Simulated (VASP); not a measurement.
# SnH2: band edges, masses and strain, part 3 of 3

Aim: the gap of SnH2, the masses at its band edges and their response to strain. The cell is generated by rule, not measured, and may not be a known phase.

VASP 6.6.1, plane waves and PAW; the level of theory is named at each step.

Still holding for the runs below: The k-mesh is coarse for a metal.

So far. Step 3 (Bands on a dense mesh): At -7.1 GPa the cell is away from the equilibrium volume of this level: left free, it would shrink. Step 5 (Orbitals for bands with HSE06, ENCUT 400): The run ends at a pressure of -5.58 GPa.

The structure was built from a prototype and need not be the compound's stable phase.

### 6. Bands with HSE06

This step: HSE06; plane waves and PAW (Sn_d, H); invented cell (VASP 6.6.1).

A quarter of screened exact exchange corrects much of the semilocal gap error; its cost forces a coarser mesh.

The input, INCAR:

```
SYSTEM = SnH2
PREC = Accurate
ENCUT = 400
EDIFF = 1E-06
NELM = 100
ISMEAR = 0
SIGMA = 0.02
LREAL = .FALSE.
ALGO = Normal
LHFCALC = .TRUE.
AEXX = 0.25
GGA = PE
HFSCREEN = 0.2
LASPH = .TRUE.
NBANDS = 14
PRECFOCK = Fast
LORBIT = 11
LWAVE = .FALSE.
LCHARG = .FALSE.
KPAR = 4
ISIF = 2
```

The input, POSCAR:

```
SnH2
1.0
    0.0000000000      2.8220900000      2.8220900000
    2.8220900000      0.0000000000      2.8220900000
    2.8220900000      2.8220900000      0.0000000000
Sn H
1 2
Direct
    0.0000000000      0.0000000000      0.0000000000
    0.2500000000      0.2500000000      0.2500000000
    0.7500000000      0.7500000000      0.7500000000
```

The input, KPOINTS:

```
Automatic mesh
0
Gamma
4 4 4
0 0 0
```

The input, KPOINTS_OPT:

```
Line mode
8
Line-mode
Reciprocal
  0.00000000   0.00000000   0.00000000 GAMMA
  0.50000000   0.00000000   0.50000000 X

  0.50000000   0.00000000   0.50000000 X
  0.50000000   0.25000000   0.75000000 W

  0.50000000   0.25000000   0.75000000 W
  0.37500000   0.37500000   0.75000000 K

  0.37500000   0.37500000   0.75000000 K
  0.00000000   0.00000000   0.00000000 GAMMA

  0.00000000   0.00000000   0.00000000 GAMMA
  0.50000000   0.50000000   0.50000000 L

  0.50000000   0.50000000   0.50000000 L
  0.62500000   0.25000000   0.62500000 U

  0.62500000   0.25000000   0.62500000 U
  0.50000000   0.25000000   0.75000000 W

  0.50000000   0.25000000   0.75000000 W
  0.50000000   0.50000000   0.50000000 L

  0.50000000   0.50000000   0.50000000 L
  0.37500000   0.37500000   0.75000000 K

  0.62500000   0.25000000   0.62500000 U
  0.50000000   0.00000000   0.50000000 X
```

Potentials, in the order of the species: Sn_d and H (PBE family, release 64).

The WAVECAR or CHGCAR of an earlier step is read.

Started as:

```console
mpirun -np 4 vasp_std
```

Output:

```text
[banner, memory and clock lines left out]
running    4 mpi-ranks, on    1 nodes
[...]
LDA part: xc-table for (Slater+PW92), standard interpolation
 found WAVECAR, reading the header
 POSCAR, INCAR and KPOINTS ok, starting setup
[...]
reading WAVECAR
 the WAVECAR file was read successfully
 initial charge from wavefunction
 entering main loop
       N       E                     dE             d eps       ncg     rms          rms(c)
DAV:   1    -0.104506517232E+02   -0.10451E+02   -0.29492E-01   248   0.584E+00    0.390E-01
DAV:   2    -0.104540386474E+02   -0.33869E-02   -0.11621E-02   252   0.923E-01    0.340E-01
DAV:   3    -0.104538905092E+02    0.14814E-03   -0.71842E-04   278   0.299E-01    0.221E-01
DAV:   4    -0.104538517306E+02    0.38779E-04   -0.11900E-04   256   0.126E-01    0.138E-01
DAV:   5    -0.104538537529E+02   -0.20222E-05   -0.33527E-05   238   0.571E-02    0.846E-02
DAV:   6    -0.104538572653E+02   -0.35125E-05   -0.55423E-06   288   0.256E-02    0.509E-02
DAV:   7    -0.104538588870E+02   -0.16217E-05   -0.16672E-06   188   0.131E-02    0.309E-02
DAV:   8    -0.104538598252E+02   -0.93821E-06   -0.29237E-07   112   0.626E-03
   1 F= -.10453860E+02 E0= -.10453189E+02  d E =-.134066E-02
 Start KPOINTS_OPT (optional k-point list driver)
k-point batch [1-8\80]
       N       E                     dE             ncg
DAV:   1    -0.665823551815E+03   -0.29843E+04      224
DAV:   2    -0.153474467434E+04   -0.86892E+03      224
DAV:   3    -0.160187465480E+04   -0.67130E+02      278
DAV:   4    -0.160389808472E+04   -0.20234E+01      284
DAV:   5    -0.160396555450E+04   -0.67470E-01      340
DAV:   6    -0.160396823914E+04   -0.26846E-02      328
DAV:   7    -0.160396826416E+04   -0.25018E-04      322
DAV:   8    -0.160396826438E+04   -0.22777E-06      202
k-point batch [9-16\80]
|                     _     ____    _    _    _____     _                     |
|                    | |   |  _ \  | |  | |  / ____|   | |                    |
|                    | |   | |_) | | |  | | | |  __    | |                    |
|                    |_|   |  _ <  | |  | | | | |_ |   |_|                    |
|                     _    | |_) | | |__| | | |__| |    _                     |
|                    (_)   |____/   \____/   \_____|   (_)                    |
|                                                                             |
|                                                                             |
|     internal error in CHECK_GEN_LAYOUT: G-vectors changed at ik:10 old:     |
|     792 new: 791                                                            |
|                                                                             |
|     If you are not a developer, you should not encounter this problem.      |
|     Please submit a bug report.                                             |
|                                                                             |

|                     _     ____    _    _    _____     _                     |
|                    | |   |  _ \  | |  | |  / ____|   | |                    |
|                    | |   | |_) | | |  | | | |  __    | |                    |
|                    |_|   |  _ <  | |  | | | | |_ |   |_|                    |
|                     _    | |_) | | |__| | | |__| |    _                     |
|                    (_)   |____/   \____/   \_____|   (_)                    |
|                                                                             |
|                                                                             |
|     internal error in CHECK_GEN_LAYOUT: G-vectors changed at ik:10 old:     |
|     792 new: 791                                                            |
|                                                                             |
|     If you are not a developer, you should not encounter this problem.      |
|     Please submit a bug report.                                             |
|                                                                             |

|                     _     ____    _    _    _____     _                     |
|                    | |   |  _ \  | |  | |  / ____|   | |                    |
|                    | |   | |_) | | |  | | | |  __    | |                    |
|                    |_|   |  _ <  | |  | | | | |_ |   |_|                    |
|                     _    | |_) | | |__| | | |__| |    _                     |
|                    (_)   |____/   \____/   \_____|   (_)                    |
|                                                                             |
|                                                                             |
|     internal error in CHECK_GEN_LAYOUT: G-vectors changed at ik:10 old:     |
|     792 new: 791                                                            |
|                                                                             |
|     If you are not a developer, you should not encounter this problem.      |
|     Please submit a bug report.                                             |
|                                                                             |

|                     _     ____    _    _    _____     _                     |
|                    | |   |  _ \  | |  | |  / ____|   | |                    |
|                    | |   | |_) | | |  | | | |  __    | |                    |
|                    |_|   |  _ <  | |  | | | | |_ |   |_|                    |
|                     _    | |_) | | |__| | | |__| |    _                     |
|                    (_)   |____/   \____/   \_____|   (_)                    |
|                                                                             |
|                                                                             |
|     internal error in CHECK_GEN_LAYOUT: G-vectors changed at ik:10 old:     |
|     792 new: 791                                                            |
|                                                                             |
|     If you are not a developer, you should not encounter this problem.      |
|     Please submit a bug report.                                             |
|                                                                             |

1
1
1
1
```

The job ended after 18 s (4 MPI ranks of Intel Xeon 6975P-C (Granite Rapids), shared host).

The run ended with an error.

VASP's message: “internal error in CHECK_GEN_LAYOUT: G-vectors changed at ik:10 old: 792 new: 791”. No number of this run is used.

### 7. Orbitals for bands with HSE06, ENCUT 407

Against the failed run before it, this one has the cutoff, the threshold and the exact exchange changed.

This step: PBE; plane waves and PAW (Sn_d, H); invented cell (VASP 6.6.1).

The input, INCAR:

```
SYSTEM = SnH2
PREC = Accurate
ENCUT = 407
EDIFF = 1E-05
NELM = 100
ISMEAR = 0
SIGMA = 0.02
LREAL = .FALSE.
ALGO = Normal
GGA = PE
NBANDS = 14
LORBIT = 11
LWAVE = .TRUE.
LCHARG = .FALSE.
KPAR = 4
```

POSCAR is that of step 6.

KPOINTS is that of step 6.

Started as:

```console
mpirun -np 4 vasp_std
```

Output:

```text
[... set-up lines as in an earlier step ...]
 entering main loop
       N       E                     dE             d eps       ncg     rms          rms(c)
DAV:   1     0.835464597408E+02    0.83546E+02   -0.68348E+03   224   0.123E+03
DAV:   2    -0.258635774062E+01   -0.86133E+02   -0.83209E+02   236   0.317E+02
DAV:   3    -0.927368333006E+01   -0.66873E+01   -0.66525E+01   290   0.800E+01
DAV:   4    -0.942571711723E+01   -0.15203E+00   -0.15202E+00   250   0.128E+01
[...]
DAV:  10    -0.898507189168E+01   -0.86703E-04   -0.22362E-04   254   0.143E-01    0.253E-02
DAV:  11    -0.898508586529E+01   -0.13974E-04   -0.43571E-05   262   0.717E-02    0.132E-02
DAV:  12    -0.898508253847E+01    0.33268E-05   -0.52263E-06   172   0.294E-02
   1 F= -.89850825E+01 E0= -.89844122E+01  d E =-.134066E-02
 writing wavefunctions
```

Elapsed: 1.6 s, on 4 MPI ranks; peak memory 0.55 GiB; 4.3 s of CPU time.

From OUTCAR (step 7):

```text
  Total       -1.5546617     -1.5546617     -1.5546617      0.0000000     -0.0000000     -0.0000000
  in kB      -55.4120087    -55.4120087    -55.4120087      0.0000000     -0.0000000     -0.0000000
  external PRESSURE =     -55.4120087 kB  Pullay stress =       0.0000000 kB

  FREE ENERGIE OF THE ION-ELECTRON SYSTEM (eV)
  ---------------------------------------------------
  free  energy   TOTEN  =        -8.9850825385 eV

  energy  without entropy=       -8.9837418808  energy(sigma->0) =       -8.98441221

[... 2 parts as in an earlier step ...]

[... 2 further parts left out ...]
[key lines of the parts left out:]
E-fermi :   4.6010
```

Numbers from this step:

```
free energy (TOTEN)     : -8.985 eV
energy at zero smearing : -8.984 eV
pressure                : -5.541 GPa
```

The run ends at a pressure of -5.54 GPa.

### 8. Bands with HSE06 (run 2)

This step: HSE06; plane waves and PAW (Sn_d, H); invented cell (VASP 6.6.1).

The input, INCAR:

```
SYSTEM = SnH2
PREC = Accurate
ENCUT = 407
EDIFF = 1E-06
NELM = 100
ISMEAR = 0
SIGMA = 0.02
LREAL = .FALSE.
ALGO = Normal
LHFCALC = .TRUE.
AEXX = 0.25
GGA = PE
HFSCREEN = 0.2
LASPH = .TRUE.
NBANDS = 14
PRECFOCK = Fast
LORBIT = 11
LWAVE = .FALSE.
LCHARG = .FALSE.
KPAR = 4
ISIF = 2
```

POSCAR is that of step 7.

KPOINTS is that of step 7.

KPOINTS_OPT is that of step 6.

The WAVECAR or CHGCAR of an earlier step is read.

Started as:

```console
mpirun -np 4 vasp_std
```

Output:

```text
[... set-up lines as in an earlier step ...]
 entering main loop
       N       E                     dE             d eps       ncg     rms          rms(c)
DAV:   1    -0.104511779091E+02   -0.10451E+02   -0.29502E-01   248   0.584E+00    0.390E-01
DAV:   2    -0.104545604102E+02   -0.33825E-02   -0.11633E-02   252   0.924E-01    0.340E-01
DAV:   3    -0.104544110618E+02    0.14935E-03   -0.72103E-04   278   0.300E-01    0.221E-01
DAV:   4    -0.104543737842E+02    0.37278E-04   -0.11953E-04   262   0.126E-01    0.138E-01
DAV:   5    -0.104543770596E+02   -0.32754E-05   -0.33393E-05   250   0.570E-02    0.846E-02
DAV:   6    -0.104543814704E+02   -0.44108E-05   -0.55881E-06   282   0.257E-02    0.510E-02
DAV:   7    -0.104543836291E+02   -0.21587E-05   -0.16481E-06   194   0.131E-02    0.309E-02
DAV:   8    -0.104543848808E+02   -0.12517E-05   -0.29294E-07   112   0.627E-03    0.187E-02
DAV:   9    -0.104543855011E+02   -0.62031E-06   -0.22108E-07   112   0.481E-03
   1 F= -.10454386E+02 E0= -.10453715E+02  d E =-.134066E-02
 Start KPOINTS_OPT (optional k-point list driver)
k-point batch [1-8\80]
       N       E                     dE             ncg
DAV:   1    -0.672018566657E+03   -0.25768E+04      230
DAV:   2    -0.153565376732E+04   -0.86364E+03      224
DAV:   3    -0.160198726648E+04   -0.66333E+02      290
DAV:   4    -0.160400572559E+04   -0.20185E+01      284
DAV:   5    -0.160407789665E+04   -0.72171E-01      356
DAV:   6    -0.160407949964E+04   -0.16030E-02      312
DAV:   7    -0.160407951922E+04   -0.19579E-04      338
DAV:   8    -0.160407951940E+04   -0.18249E-06      220
[...]
k-point batch [73-80\80]
       N       E                     dE             ncg
DAV:   1    -0.769295834482E+03   -0.49443E+04      236
DAV:   2    -0.159290888593E+04   -0.82361E+03      248
DAV:   3    -0.165854265089E+04   -0.65634E+02      260
DAV:   4    -0.166036912710E+04   -0.18265E+01      278
DAV:   5    -0.166043214758E+04   -0.63020E-01      338
DAV:   6    -0.166043467589E+04   -0.25283E-02      360
DAV:   7    -0.166043470010E+04   -0.24215E-04      344
DAV:   8    -0.166043470033E+04   -0.22420E-06      256
```

It took 78 s on 4 MPI ranks; peak memory 0.99 GiB; 5.1 min of CPU time.

Parts of OUTCAR (step 8):

```text
  Total       -1.8306778     -1.8306778     -1.8306778     -0.0000000     -0.0000000     -0.0000000
  in kB      -65.2499090    -65.2499090    -65.2499090     -0.0000000     -0.0000000     -0.0000000
  external PRESSURE =     -65.2499090 kB  Pullay stress =       0.0000000 kB

 POSITION                                       TOTAL-FORCE (eV/Angst)
 -----------------------------------------------------------------------------------
      0.00000      0.00000      0.00000         0.000000     -0.000000     -0.000000
      1.41105      1.41105      1.41105        -0.000000      0.000000      0.000000
      4.23314      4.23314      4.23314        -0.000000      0.000000     -0.000000
 -----------------------------------------------------------------------------------
    total drift:                               -0.000000     -0.000000     -0.000001

  FREE ENERGIE OF THE ION-ELECTRON SYSTEM (eV)
  ---------------------------------------------------
  free  energy   TOTEN  =       -10.4543855011 eV

  energy  without entropy=      -10.4530448435  energy(sigma->0) =      -10.45371517

[... 1 part as in an earlier step ...]

[... 2 further parts left out ...]
[key lines of the parts left out:]
E-fermi :   4.5845
```

The k-mesh is coarse for exact exchange; levels may shift by about 0.1 eV on a finer one.

This step gave:

| Property | Result |
| --- | --- |
| electronic steps | 9 |
| free energy (TOTEN) | -10.45 eV |
| energy at zero smearing | -10.45 eV |
| Fermi energy | 4.585 eV |
| pressure | -6.525 GPa |

### 9. What came out

| Item | Value |
| --- | --- |
| gap, PBEsol | none |
| gap with spin-orbit coupling | none |
| gap, HSE06 without spin-orbit coupling | none |

In words: At this level the bands overlap or touch. Masses were not obtained, since there is no gap at this level. The strain response was not obtained, since there is no gap at this level.

[Lines on the potential files, build, host, timing and source positions are cut from VASP's logs without a mark.]

[Logs are printed without paths, hosts, clocks, repeated set-up lines and the standing remarks that a program may print on its own settings, such as how far it seeks lower states.]

[Hosts, paths, dates, database ids (printed as entryN), source tags and the programs' standing remarks are cut or masked in the printed files.]

[In band tables of VASP the shares of atoms and orbitals are scaled to a sum of 1 inside the atoms' spheres.]
